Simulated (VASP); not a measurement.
These are PBE GGA with D3 dispersion (Becke-Johnson damping), VASP's PBE PAW potentials (set 64) (plane waves; VASP 6.6.1) values and carry that method's errors. For the first row: Numerical set-up: 520 eV cut-off, 6×6×6 Γ-centred mesh, Gaussian smearing of 0.050 eV, potentials Cs_sv I.

| system | energy (eV/atom) |
|---|---|
| CsI (CsCl type) | -2.9537 |
| Cs atom | -0.1659 |
| I atom | -0.1734 |

Atoms are spin-polarised in a large box without symmetry, with the spin fixed by Hund's rule, and may not be in the lowest state of each functional; no zero-point energy is added.  Spin-orbit coupling is left out, which shifts such energies by up to tenths of an eV for the heavy elements here.

Q: What is the cohesive energy per atom of CsI?

A: The references average (1×(-0.1659) + 1×(-0.1734))/2 = -0.1696 eV, so the cohesive energy is -0.1696 − (-2.9537) = 2.784 eV/atom. Measured: 2.760 eV/atom at 0 K (as given by CRC Handbook of Chemistry and Physics, Standard Thermodynamic Properties of Chemical Substances; atomisation enthalpy at 298 K (2.746) less the gas atoms' H298-H0 (0.064), plus the solid's thermal (0.068) and zero-point (0.009) energy from a Debye model with theta = 96 K fitted to S(298) = 123.1 J/(mol K); atoms in their measured spin-orbit ground levels; the uncertainty is an estimate of this correction alone).
